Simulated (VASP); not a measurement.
Input:

```
InSb
1.0
    0.00000     3.25920     3.25920
    3.25920     0.00000     3.25920
    3.25920     3.25920     0.00000
In Sb
1 1
Direct
  0.00000   0.00000   0.00000
  0.25000   0.25000   0.25000
```

The numbers are results of PBEsol GGA, VASP's PBE PAW potentials (set 64) (plane waves; VASP 6.6.1), not measurements. Run with 480 eV cut-off, 8×8×8 Γ-centred mesh, first-order Methfessel-Paxton smearing of 0.10 eV, potentials In_d Sb.

Each row applies one change to this cell, which was relaxed at other settings and keeps the small stress of the first row; at a fixed cut-off the stress holds a Pulay part. The lattice is held fixed, so ΔE is the work done against the force on the moved atom, not an integral of the stress. Stress is in GPa, positive when the cell is compressed.

```json
[
 {"change": "none", "ΔE (meV/atom)": "0.0", "σxx": "0.05", "σyy": "0.05", "σzz": "0.05", "largest shear component, with its sign (GPa)": "0.00"},
 {"change": "atom 2 (Sb) moved by 0.020 Å along z", "ΔE (meV/atom)": "0.6", "σxx": "0.06", "σyy": "0.06", "σzz": "0.05", "largest shear component, with its sign (GPa)": "-0.34"},
 {"change": "atom 2 (Sb) moved by -0.020 Å along z", "ΔE (meV/atom)": "0.6", "σxx": "0.06", "σyy": "0.06", "σzz": "0.05", "largest shear component, with its sign (GPa)": "0.34"},
 {"change": "atom 2 (Sb) moved by 0.040 Å along z", "ΔE (meV/atom)": "2.5", "σxx": "0.09", "σyy": "0.09", "σzz": "0.06", "largest shear component, with its sign (GPa)": "-0.68"},
 {"change": "atom 2 (Sb) moved by -0.040 Å along z", "ΔE (meV/atom)": "2.5", "σxx": "0.09", "σyy": "0.09", "σzz": "0.06", "largest shear component, with its sign (GPa)": "0.68"},
 {"change": "atom 2 (Sb) moved by 0.070 Å along z", "ΔE (meV/atom)": "7.9", "σxx": "0.16", "σyy": "0.16", "σzz": "0.06", "largest shear component, with its sign (GPa)": "-1.18"},
 {"change": "atom 2 (Sb) moved by -0.070 Å along z", "ΔE (meV/atom)": "7.9", "σxx": "0.16", "σyy": "0.16", "σzz": "0.06", "largest shear component, with its sign (GPa)": "1.18"},
 {"change": "atom 2 (Sb) moved by 0.100 Å along z", "ΔE (meV/atom)": "16.2", "σxx": "0.27", "σyy": "0.27", "σzz": "0.08", "largest shear component, with its sign (GPa)": "-1.68"},
 {"change": "atom 2 (Sb) moved by -0.100 Å along z", "ΔE (meV/atom)": "16.2", "σxx": "0.26", "σyy": "0.26", "σzz": "0.07", "largest shear component, with its sign (GPa)": "1.68"},
 {"change": "atom 2 (Sb) moved by 0.140 Å along z", "ΔE (meV/atom)": "31.9", "σxx": "0.47", "σyy": "0.47", "σzz": "0.09", "largest shear component, with its sign (GPa)": "-2.35"},
 {"change": "atom 2 (Sb) moved by -0.140 Å along z", "ΔE (meV/atom)": "31.9", "σxx": "0.47", "σyy": "0.47", "σzz": "0.09", "largest shear component, with its sign (GPa)": "2.35"},
 {"change": "atom 2 (Sb) moved by 0.180 Å along z", "ΔE (meV/atom)": "52.7", "σxx": "0.75", "σyy": "0.75", "σzz": "0.12", "largest shear component, with its sign (GPa)": "-3.03"},
 {"change": "atom 2 (Sb) moved by -0.180 Å along z", "ΔE (meV/atom)": "52.7", "σxx": "0.75", "σyy": "0.75", "σzz": "0.11", "largest shear component, with its sign (GPa)": "3.03"}
]
```

Failed runs are left out.

The compound is InSb in the zinc blende structure.
